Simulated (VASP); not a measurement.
## A VASP study of Cs2LiP (revPBE + D3(BJ)): structure first, properties next

What structure does Cs2LiP take at this level, and what are its properties? The steps: rough relaxation of the start cell, full relaxation (revPBE + D3(BJ)), second relaxation, density, ELF and potential (revPBE + D3(BJ)), bands along the symmetry lines (revPBE + D3(BJ)), density of states (revPBE + D3(BJ)), bands along the symmetry lines (r2SCAN), optical spectrum (revPBE + D3(BJ)) and ionic relaxation at fixed cell (revPBE + D3(BJ)), changed input. The cell is generated by rule, not measured, and may not be a known phase. The atoms of the start are displaced at random from the sites of a Cmmm cell.

Main program and level: VASP 6.6.1; revPBE with D3(BJ); plane waves and PAW (Cs_sv, Li_sv, P), in the first sound run; inputs show where later runs differ.

## Step 1: Set-up

Before any relaxation, the start is as follows. It takes space group P1 (No. 1, triclinic). The conventional cell has a = 4.835 Å, b = 4.835 Å, c = 6.178 Å, α = 90.00°, β = 90.00°, γ = 95.32°. Nearest to Cs lie 2 Li at 3.08 to 3.10 Å and 4 P at 3.24 to 3.59 Å. Nearest to Cs lie 2 P at 3.09 Å and 2 Li at 3.25 to 3.27 Å. Li has 4 Cs at 3.08 to 3.27 Å nearest. Nearest to P lie 6 Cs at 3.09 to 3.59 Å. Farther neighbours are not listed.

## Step 2: Rough relaxation of the start cell

The start is only an estimate, so a cheap relaxation brings it near a minimum before any careful run. revPBE by itself binds more weakly than PBE and expands cells; dispersion terms fitted to it are the larger for that. A dispersion term adds the long-range attraction that semilocal functionals lack. D3 with Becke-Johnson damping keeps a finite attraction at short range.

INCAR

```
SYSTEM = Cs2LiP
PREC = Normal
ENCUT = 650
EDIFF = 1E-05
NELM = 60
ISMEAR = 0
SIGMA = 0.05
LREAL = .FALSE.
ALGO = Fast
GGA = RE
IVDW = 12
NBANDS = 19
LORBIT = 11
LWAVE = .FALSE.
LCHARG = .FALSE.
KPAR = 2
IBRION = 2
NSW = 40
ISIF = 3
EDIFFG = -0.04
```

POSCAR

```
Cs2LiP
1.0
    3.2563043600     -3.5736953300      0.0000000000
    3.2563043600      3.5736953300      0.0000000000
    0.0000000000      0.0000000000      6.1775809700
Cs Li P
2 1 1
Direct
    0.0032050000      0.0023770000      0.0001640000
    0.4982080000      0.4994680000      0.5002380000
    0.0000820000      0.0004180000      0.5022920000
    0.5032400000      0.4979740000      0.0006710000
```

KPOINTS

```
Automatic mesh
0
Gamma
4 4 3
0 0 0
```

Potentials, in the order of the species: Cs_sv, Li_sv and P (PBE family, release 64).

Run with:

```
> mpirun -np 2 vasp_std
```

The log of the run:

```text
[banner, memory and clock lines left out]
running    2 mpi-ranks, on    1 nodes
 distrk:  each k-point on    1 cores,    2 groups
 distr:  one band on    1 cores,    1 groups

 POSCAR found type information on POSCAR CsLiP
 POSCAR found :  3 types and       4 ions
|                                                                             |
|               ----> ADVICE to this user running VASP <----                  |
|                                                                             |
|     You enforced a specific xc type in the INCAR file but a different       |
|     [... a line on the potential file left out ...]
|     I HOPE YOU KNOW WHAT YOU ARE DOING!                                     |
|                                                                             |

 LDA part: xc-table for (Slater+PW92), standard interpolation
 POSCAR, INCAR and KPOINTS ok, starting setup
 FFT: planning ... GRIDC
 FFT: planning ... GRID_SOFT
 FFT: planning ... GRID
 WAVECAR not read
 entering main loop
       N       E                     dE             d eps       ncg     rms          rms(c)
DAV:   1     0.174474664843E+03    0.17447E+03   -0.11980E+04   988   0.140E+03
DAV:   2     0.117243970366E+02   -0.16275E+03   -0.15810E+03  1279   0.228E+02
DAV:   3    -0.735265887574E+01   -0.19077E+02   -0.18885E+02  1529   0.730E+01
DAV:   4    -0.825188934339E+01   -0.89923E+00   -0.89441E+00  1563   0.133E+01
DAV:   5    -0.830858903182E+01   -0.56700E-01   -0.56695E-01  1347   0.223E+00    0.611E+00
RMM:   6    -0.562004256973E+01    0.26885E+01   -0.52073E+00  1017   0.664E+00    0.290E+00
RMM:   7    -0.554689475083E+01    0.73148E-01   -0.47162E-01  1055   0.294E+00    0.185E+00
RMM:   8    -0.554750890255E+01   -0.61415E-03   -0.24163E-01  1150   0.161E+00    0.878E-01
RMM:   9    -0.554477346272E+01    0.27354E-02   -0.48149E-02  1133   0.908E-01    0.316E-01
RMM:  10    -0.554572622064E+01   -0.95276E-03   -0.10914E-02  1223   0.430E-01    0.219E-01
RMM:  11    -0.554668535921E+01   -0.95914E-03   -0.48067E-03  1143   0.369E-01    0.715E-02
RMM:  12    -0.554679803322E+01   -0.11267E-03   -0.22138E-03  1313   0.188E-01    0.485E-02
RMM:  13    -0.554688993986E+01   -0.91907E-04   -0.82337E-04  1207   0.119E-01    0.422E-02
RMM:  14    -0.554689066766E+01   -0.72780E-06   -0.35047E-04  1130   0.776E-02    0.158E-02
RMM:  15    -0.554690455630E+01   -0.13889E-04   -0.15687E-04   958   0.509E-02    0.114E-02
RMM:  16    -0.554691001617E+01   -0.54599E-05   -0.68547E-05   880   0.381E-02
   1 F= -.69536547E+01 E0= -.69503260E+01  d E =-.695365E+01
 curvature:   0.00 expect dE= 0.000E+00 dE for cont linesearch  0.000E+00
 trial: gam= 0.00000 g(F)=  0.474E-03 g(S)=  0.350E+00 ort = 0.000E+00 (trialstep = 0.100E+01)
 search vector abs. value=  0.350E+00
 bond charge predicted
       N       E                     dE             d eps       ncg     rms          rms(c)
DAV:   1    -0.736311963205E+01   -0.18162E+01   -0.28689E+01  1045   0.269E+01    0.529E+00
RMM:   2    -0.632814818521E+01    0.10350E+01   -0.19008E+00  1103   0.701E+00    0.294E+00
RMM:   3    -0.604702104654E+01    0.28113E+00   -0.68254E-01  1132   0.443E+00    0.144E+00
RMM:   4    -0.595446956160E+01    0.92551E-01   -0.48982E-01  1139   0.356E+00    0.657E-01
RMM:   5    -0.595761452901E+01   -0.31450E-02   -0.60127E-02  1233   0.150E+00    0.433E-01
RMM:   6    -0.595878286690E+01   -0.11683E-02   -0.20284E-02  1265   0.845E-01    0.105E-01
RMM:   7    -0.595976017853E+01   -0.97731E-03   -0.10601E-02  1328   0.533E-01    0.118E-01
RMM:   8    -0.596040220157E+01   -0.64202E-03   -0.56756E-03  1383   0.366E-01    0.442E-02
RMM:   9    -0.596075561440E+01   -0.35341E-03   -0.28690E-03  1290   0.256E-01    0.334E-02
RMM:  10    -0.596096152976E+01   -0.20592E-03   -0.16392E-03  1166   0.192E-01    0.206E-02
RMM:  11    -0.596108984046E+01   -0.12831E-03   -0.97614E-04  1176   0.149E-01    0.163E-02
RMM:  12    -0.596116341849E+01   -0.73578E-04   -0.55756E-04  1054   0.113E-01    0.189E-03
RMM:  13    -0.596120891473E+01   -0.45496E-04   -0.35089E-04   968   0.901E-02    0.194E-03
RMM:  14    -0.596123621331E+01   -0.27299E-04   -0.21902E-04   954   0.746E-02    0.124E-03
RMM:  15    -0.596125349657E+01   -0.17283E-04   -0.13337E-04   829   0.617E-02    0.746E-04
RMM:  16    -0.596126401478E+01   -0.10518E-04   -0.84493E-05   787   0.542E-02    0.695E-04
RMM:  17    -0.596127134549E+01   -0.73307E-05   -0.64423E-05   827   0.490E-02
   2 F= -.72149327E+01 E0= -.72111606E+01  d E =-.261278E+00
[...]
3 F= -.73383011E+01 E0= -.73323278E+01  d E =-.384646E+00
[...]
4 F= -.73509755E+01 E0= -.73437128E+01  d E =-.397321E+00
[...]
5 F= -.73520363E+01 E0= -.73442082E+01  d E =-.398382E+00
[...]
6 F= -.73519393E+01 E0= -.73442902E+01  d E =-.398285E+00
[...]
7 F= -.73569629E+01 E0= -.73501792E+01  d E =-.502354E-02
[...]
8 F= -.73616951E+01 E0= -.73558418E+01  d E =-.975574E-02
 curvature:  -3.43 expect dE=-0.359E-02 dE for cont linesearch -0.184E-02
 ZBRENT: interpolating
 opt :   4.1546  next Energy=    -7.362581 (dE=-0.106E-01)
 bond charge predicted
       N       E                     dE             d eps       ncg     rms          rms(c)
DAV:   1    -0.632185072791E+01   -0.82027E-02   -0.51355E-01  1027   0.405E+00    0.416E-01
RMM:   2    -0.631633777721E+01    0.55130E-02   -0.69052E-03   996   0.499E-01    0.232E-01
RMM:   3    -0.631487941040E+01    0.14584E-02   -0.37421E-03  1009   0.355E-01    0.164E-01
RMM:   4    -0.631419268694E+01    0.68672E-03   -0.11029E-03  1087   0.194E-01    0.521E-02
RMM:   5    -0.631424511511E+01   -0.52428E-04   -0.19048E-04  1136   0.799E-02    0.172E-02
RMM:   6    -0.631425404224E+01   -0.89271E-05   -0.33867E-05   934   0.364E-02
   9 F= -.73624483E+01 E0= -.73564106E+01  d E =-.105090E-01
 curvature:  -1.66 expect dE=-0.426E-03 dE for cont linesearch -0.228E-04
 trial: gam= 0.00983 g(F)=  0.194E-04 g(S)=  0.238E-03 ort = 0.236E-03 (trialstep = 0.190E+01)
 search vector abs. value=  0.263E-03
 reached required accuracy - stopping structural energy minimisation
```

It took 78 s on 2 MPI ranks of Intel Xeon 6975P-C (Granite Rapids), shared host; peak memory 0.52 GiB; 2.5 min of CPU time.

Lines that name or quote the potential files are left out of all logs, and their timing lines are given in words.

Parts of OUTCAR (step 2):

```text
ion  position               nearest neighbor table
   1  0.003  0.002  0.000-
   2  0.498  0.499  0.500-
   3  0.000  0.000  0.502-
   4  0.503  0.498  0.001-

  LATTYP: Found a base centered orthorhombic cell.
 ALAT       =     6.5126087200
 B/A-ratio  =     1.0974696880
 C/A-ratio  =     0.9485570584

 Subroutine GETGRP returns: Found  1 space group operations
 (whereof  1 operations were pure point group operations)

The static configuration has the point symmetry C_1 .

 Found     26 irreducible k-points:

   k-points           NKPTS =     26   k-points in BZ     NKDIM =     26   number of bands    NBANDS=     19

   dimension x,y,z NGX =    30 NGY =   30 NGZ =   40
   dimension x,y,z NGXF=    60 NGYF=   60 NGZF=   80

   ENCUT  =  650.0 eV  47.77 Ry    6.91 a.u.  10.05 10.05 12.84*2*pi/ulx,y,z

   NELECT =      26.0000    total number of electrons

 k-points in reciprocal lattice and weights: Automatic mesh
   0.00000000  0.00000000  0.00000000       0.021
   0.25000000  0.00000000  0.00000000       0.042
   0.00000000  0.25000000  0.00000000       0.042
   0.50000000  0.00000000  0.00000000       0.021
   0.00000000  0.50000000  0.00000000       0.021
   0.25000000  0.25000000  0.00000000       0.042
   0.50000000  0.25000000  0.00000000       0.042
   0.25000000  0.50000000  0.00000000       0.042
  -0.25000000  0.25000000  0.00000000       0.042
[...]
0.25000000 -0.25000000  0.33333333       0.042
   0.50000000  0.50000000  0.33333333       0.042

 Edisp (eV)   -1.04804

 average (electrostatic) potential at core
       1 -50.7079       2 -51.2174       3 -67.1611       4 -86.4237

 E-fermi :   1.0410

 k-point     1 :       0.0000    0.0000    0.0000
  band No.  band energies     occupation
    ...
      7      -8.0296      2.00000
      8      -7.6169      2.00000
      9      -7.6162      2.00000
     10      -7.1068      2.00000
     11      -0.3072      2.00000
     12       1.1876      0.00003
     13       1.2652      0.00000
     14       1.2741      0.00000
     15       2.7758      0.00000
     16       4.0824      0.00000
    ...

 k-point     2 :       0.2500    0.0000    0.0000
  band No.  band energies     occupation
    ...
      9      -7.6106      2.00000
     10      -6.8353      2.00000
     11      -0.0042      2.00000
     12       0.8703      2.00000
     13       1.0528      0.73775
     14       1.1734      0.00018
     15       2.4377      0.00000
     16       3.2706      0.00000
     17       3.4862      0.00000
     18       4.2061      0.00000
    ...

 k-point     3 :       0.0000    0.2500    0.0000
  band No.  band energies     occupation
    ...
      9      -7.6106      2.00000
     10      -6.8353      2.00000
     11      -0.0041      2.00000
     12       0.8702      2.00000
     13       1.0528      0.73836
     14       1.1735      0.00018
     15       2.4378      0.00000
     16       3.2704      0.00000
     17       3.4856      0.00000
     18       4.2064      0.00000
    ...

 Edisp (eV)   -1.04819

  Total       0.00989    -0.13846    -0.02156    -0.00027    -0.00108     0.00173
  in kB       0.08340    -1.16749    -0.18177    -0.00227    -0.00907     0.01457
  external pressure =       -0.42 kB  Pullay stress =        0.00 kB

  energy-cutoff  :      650.00
  volume of cell :      190.02
      direct lattice vectors                 reciprocal lattice vectors
     3.741521051 -3.782392070  0.000257859     0.133635751 -0.132191221 -0.000009542
     3.741443442  3.782328371  0.000100785     0.133638002  0.132193963 -0.000003945
     0.000338773 -0.000142140  6.713625061    -0.000007139  0.000003093  0.148950827

 POSITION                                       TOTAL-FORCE (eV/Angst)
 -----------------------------------------------------------------------------------
      0.01451     -0.00953      0.00687         0.002949     -0.006487      0.007407
      3.73605      0.00254      3.35808         0.005590     -0.002655     -0.004006
      7.47892      0.00373      3.37113        -0.011204      0.007023      0.003286
      3.75539     -0.01401      0.00087         0.002666      0.002119     -0.006687
 -----------------------------------------------------------------------------------
    total drift:                               -0.000657      0.001091     -0.000398

  FREE ENERGIE OF THE ION-ELECTRON SYSTEM (eV)
  ---------------------------------------------------
  free  energy   TOTEN  =        -7.3624483296 eV

  energy  without entropy=       -7.3503728847  energy(sigma->0) =       -7.35641061

 reached required accuracy - stopping structural energy minimisation

 total charge
# of ion       s       p       d       tot
------------------------------------------
    1        1.849   4.686   0.045   6.580
    2        1.853   4.652   0.067   6.572
    3        2.042   0.009   0.000   2.051
    4        1.087   1.319   0.000   2.407
--------------------------------------------------
tot          6.831  10.667   0.112  17.610

[... 3 further parts left out ...]
```

The k-mesh is coarse for a metal. This relaxation is a rough one on cheap settings, only to bring the start near its minimum. The PAW data sets were made with PBE, which is usual practice but a small mismatch for other functionals. After so large a change of volume the plane waves of the start cell no longer fit, so the final stress carries a basis-set error.

The steps of the relaxation:

| step | energy less that of the first step (eV) | largest force (eV/Å) | pressure (GPa) | volume (Å³) |
| --- | --- | --- | --- | --- |
| 1 | 0.0000 | 0.0715 | 3.34 | 143.78 |
| 2 | -0.2613 | 0.0396 | 1.59 | 159.91 |
| 3 | -0.3846 | 0.0191 | 0.38 | 179.80 |
| 4 | -0.3973 | 0.0162 | 0.08 | 187.74 |
| 5 | -0.3984 | 0.0153 | -0.03 | 190.97 |
| 6 | -0.3983 | 0.0156 | 0.02 | 189.94 |
| 7 | -0.4033 | 0.0150 | -0.01 | 189.98 |
| 8 | -0.4080 | 0.0143 | -0.03 | 190.01 |
| 9 | -0.4088 | 0.0136 | -0.04 | 190.02 |

| cell as run | before | after | change |
| --- | --- | --- | --- |
| a (Å) | 4.835 | 5.320 | +10.0 % |
| b (Å) | 4.835 | 5.320 | +10.0 % |
| c (Å) | 6.178 | 6.714 | +8.7 % |
| γ (°) | 95.32 | 90.62 | -4.9 % |
| volume (Å³/atom) | 35.94 | 47.50 | +32.2 % |

The atoms that moved most (Å, as changes of fractional coordinates times the final cell):

| atom | dx | dy | dz | length |
| --- | --- | --- | --- | --- |
| P4 | 0.009 | 0.006 | -0.004 | 0.012 |
| Cs1 | -0.006 | -0.006 | 0.006 | 0.011 |
| Li3 | -0.006 | 0.003 | -0.001 | 0.007 |

The relaxed structure:

```cif
data_structure
_symmetry_space_group_name_H-M 'P 1'
_symmetry_Int_Tables_number 1
_cell_length_a 5.3203
_cell_length_b 5.3202
_cell_length_c 6.7136
_cell_angle_alpha 89.998
_cell_angle_beta 89.994
_cell_angle_gamma 90.623
_cell_volume 190.02
loop_
_atom_site_label
_atom_site_type_symbol
_atom_site_fract_x
_atom_site_fract_y
_atom_site_fract_z
_atom_site_occupancy
Cs1 Cs 0.00320 0.00068 0.00102 1
Cs2 Cs 0.49890 0.49960 0.50016 1
Li3 Li 0.99893 0.99995 0.50208 1
P4 P 0.50371 0.50001 0.00010 1
```

This step gave:

* electrons: 26
* bands: 19
* irreducible k-points: 26
* symmetry operations: 1
* free energy (TOTEN): -7.362 eV
* energy at zero smearing: -7.356 eV
* Fermi energy: 1.041 eV
* pressure: -0.04220 GPa
* metallic: yes
* SCF cycles over all ionic steps: 99

It ends with a largest force of 0.014 eV/Å and a pressure of -0.04 GPa.

## Step 3: Full relaxation (revPBE + D3(BJ))

Properties are meant for the cell that this level of theory prefers, so cell and atoms are relaxed first (ISIF = 3) until forces and stress are small; EDIFFG sets the threshold.

INCAR

```
SYSTEM = Cs2LiP
PREC = Accurate
ENCUT = 650
EDIFF = 1E-06
NELM = 100
ISMEAR = 0
SIGMA = 0.05
LREAL = .FALSE.
ALGO = Normal
GGA = RE
IVDW = 12
NBANDS = 19
LORBIT = 11
LWAVE = .FALSE.
LCHARG = .FALSE.
KPAR = 2
IBRION = 2
NSW = 60
ISIF = 3
EDIFFG = -0.01
```

POSCAR

```
Cs2LiP
1.0
    3.7415210509     -3.7823920696      0.0002578593
    3.7414434425      3.7823283713      0.0001007853
    0.0003387725     -0.0001421404      6.7136250608
Cs Li P
2 1 1
Direct
    0.0031993015      0.0006794491      0.0010224702
    0.4989026913      0.4996002940      0.5001613872
    0.9989265541      0.9999475316      0.5020789259
    0.5037064530      0.5000097252      0.0001022168
```

KPOINTS is that of step 2.

Run with:

```
> mpirun -np 2 vasp_std
```

The log of the run:

```text
[banner, memory and clock lines left out]
running    2 mpi-ranks, on    1 nodes
[...]
[... a notice as in an earlier step ...]

 LDA part: xc-table for (Slater+PW92), standard interpolation
 POSCAR, INCAR and KPOINTS ok, starting setup
[...]
entering main loop
       N       E                     dE             d eps       ncg     rms          rms(c)
DAV:   1     0.181826254000E+03    0.18183E+03   -0.11433E+04   988   0.134E+03
DAV:   2     0.141020671967E+02   -0.16772E+03   -0.16385E+03  1382   0.215E+02
DAV:   3    -0.742492939402E+01   -0.21527E+02   -0.21412E+02  1167   0.750E+01
DAV:   4    -0.932995407172E+01   -0.19050E+01   -0.18992E+01  1954   0.168E+01
[...]
DAV:  18    -0.632225895883E+01    0.18249E-05   -0.96812E-06  1196   0.126E-02    0.158E-02
DAV:  19    -0.632225777081E+01    0.11880E-05   -0.32244E-06  1002   0.717E-03    0.824E-03
DAV:  20    -0.632225778942E+01   -0.18609E-07   -0.45712E-07   596   0.344E-03
   1 F= -.73704521E+01 E0= -.73644237E+01  d E =-.737045E+01
[... from here on, the cycles between the ionic steps are left out ...]
   2 F= -.73706980E+01 E0= -.73646390E+01  d E =-.245938E-03
   6 F= -.73712781E+01 E0= -.73652155E+01  d E =-.153869E-03
  11 F= -.73763431E+01 E0= -.73703596E+01  d E =-.506503E-02
  16 F= -.76157879E+01 E0= -.76146794E+01  d E =-.244510E+00
  21 F= -.82565432E+01 E0= -.82543851E+01  d E =-.292384E-01
  26 F= -.89323371E+01 E0= -.89313595E+01  d E =-.705032E+00
  31 F= -.95291576E+01 E0= -.95291576E+01  d E =0.226700E-01
  36 F= -.10597598E+02 E0= -.10597598E+02  d E =-.204642E+00
  41 F= -.10908067E+02 E0= -.10908067E+02  d E =-.419466E-01
  46 F= -.10924334E+02 E0= -.10924334E+02  d E =-.421766E-02
  51 F= -.10947536E+02 E0= -.10947536E+02  d E =-.157325E-01
  56 F= -.10973861E+02 E0= -.10973861E+02  d E =-.126071E-01
  59 F= -.10996028E+02 E0= -.10996028E+02  d E =-.403422E-02
  60 F= -.11006339E+02 E0= -.11006339E+02  d E =-.143450E-01
[...]
opt :   3.4436  next Energy=   -11.018955 (dE=-0.270E-01)
```

It took 18 min on 2 MPI ranks; peak memory 0.9 GiB.

From OUTCAR (step 3):

```text
 Edisp (eV)   -1.45849

 k-point     1 :       0.0000    0.0000    0.0000
  band No.  band energies     occupation
    ...
      9      -7.0439      2.00000
     10      -5.7805      2.00000
     11       1.2210      2.00000
     12       1.3754      2.00000
     13       1.4214      2.00000
     14       2.9185      0.00000
     15       4.2375      0.00000
     16       5.9766      0.00000
     17       6.1524      0.00000
     18       6.3473      0.00000
    ...

 Edisp (eV)   -1.45377

  Total       0.35144     0.26427    -0.20905     0.15873     0.03989     0.01822
  in kB       3.82737     2.87806    -2.27669     1.72866     0.43440     0.19837
  external pressure =        1.48 kB  Pullay stress =        0.00 kB

 POSITION                                       TOTAL-FORCE (eV/Angst)
 -----------------------------------------------------------------------------------
      0.73740     -0.13139      0.60506         0.090692     -0.007898     -0.030036
      4.18620     -0.46611      2.93486         0.025768     -0.007653     -0.012851
      6.86739     -1.43618      5.29605         0.053203     -0.000799     -0.058675
      5.29386     -3.10682      5.20327        -0.169663      0.016350      0.101562
 -----------------------------------------------------------------------------------
    total drift:                                0.000954      0.000850     -0.000386

  FREE ENERGIE OF THE ION-ELECTRON SYSTEM (eV)
  ---------------------------------------------------
  free  energy   TOTEN  =       -11.0063386508 eV

  energy  without entropy=      -11.0063386508  energy(sigma->0) =      -11.00633865

[... 2 parts as in an earlier step ...]

[... 17 further parts left out ...]
[key lines of the parts left out:]
E-fermi :   2.2892
```

The relaxation used up its NSW steps before forces and stress met EDIFFG.

(Part 1 of 5 ends here.)

[Lines on the potential files, build, host, timing and source positions are cut from VASP's logs without a mark.]

[Logs are printed without paths, hosts, clocks, repeated set-up lines and the standing remarks that a program may print on its own settings, such as how far it seeks lower states.]

[Hosts, paths, dates, database ids (printed as entryN), source tags and the programs' standing remarks are cut or masked in the printed files.]

[A measured line is paired with the nearest computed mode of its activity, which favours agreement.]

[In band tables of VASP the shares of atoms and orbitals are scaled to a sum of 1 inside the atoms' spheres.]
